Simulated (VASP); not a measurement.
Given:

```xyz
3
Lattice="0.0000 2.7158 2.7158 2.7158 0.0000 2.7158 2.7158 2.7158 0.0000" Properties=species:S:1:pos:R:3 pbc="T T T"
Si     1.3929     1.3674     1.3080
Si     4.0862     4.0269     4.1319
Ni    -0.0475     0.0372    -0.0084
```

Method: PBE GGA, VASP's PBE PAW potentials (set 64) (plane waves; VASP). Run with 300 eV cut-off, 11×11×11 Γ-centred mesh, Gaussian smearing of 0.050 eV, potentials Si Ni.

The ions are relaxed. Which structure does the run end with?

```xyz
3
Lattice="0.0000 2.7158 2.7158 2.7158 0.0000 2.7158 2.7158 2.7158 0.0000" Properties=species:S:1:pos:R:3 pbc="T T T"
Si     1.3570     1.3588     1.3560
Si     4.0732     4.0733     4.0757
Ni     0.0014     2.7152     2.7156
```
Space group Fm-3m (225), at a tolerance of 0.03 Å.

How much energy does the relaxation gain?

The energy (σ→0) changes by -24.5 meV/atom, in 5 ionic steps.

The structure comes from a computed database's Si2Ni entry; how it stands against other phases isn't given here. In the starting cell atoms are displaced from their ideal sites. This run relaxes the ions in a fixed cell. The run is one of a series of settings (EDIFFG = -0.03, IBRION = 2, NSW = 50 against the base run), some of them coarse on purpose. The run is not spin-polarised, so no magnetic state was tried.
